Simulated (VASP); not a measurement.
A run of VASP 6.6.1 is set up as follows.

Contents of INCAR:

```
  PREC = Accurate
  ENCUT = 520
  EDIFF = 1E-7
  ISMEAR = 0
  SIGMA = 0.1
  LREAL = False
  LASPH = True
  NELM = 100
  ALGO = Normal
  ISIF = 2
  LWAVE = False
  LCHARG = False
  LDIPOL = True
  IDIPOL = 3
  DIPOL = 0.5 0.5 0.294
  GGA = PE
  NBANDS = 12
```

The input KPOINTS:

```
regular mesh
0
Gamma
  18 18 1
```

The input POSCAR:

```
Y
1.0
    3.1825846235     -0.0026418597      0.0000000000
   -0.0164028849      3.1825434499      0.0000000000
    0.0000000000      0.0000000000     23.8000000000
Y
1
Direct
    0.5000000000      0.5000000000      0.2941176471
```

Potentials or basis: VASP PAW PBE potentials, release 64 (Y_sv).

Run with:

```console
$ cat potpaw_PBE.64/Y_sv/POTCAR > POTCAR
$ mpirun -np 1 vasp_std > vasp.out
```

Q: Estimate the band gap on the k mesh.

A: None (metal or under the smearing width).

The PBE single point behind this took 3.4 min on one MPI rank of Intel Xeon Platinum 8488C (Sapphire Rapids). The host was shared with other jobs, which can slow a run.
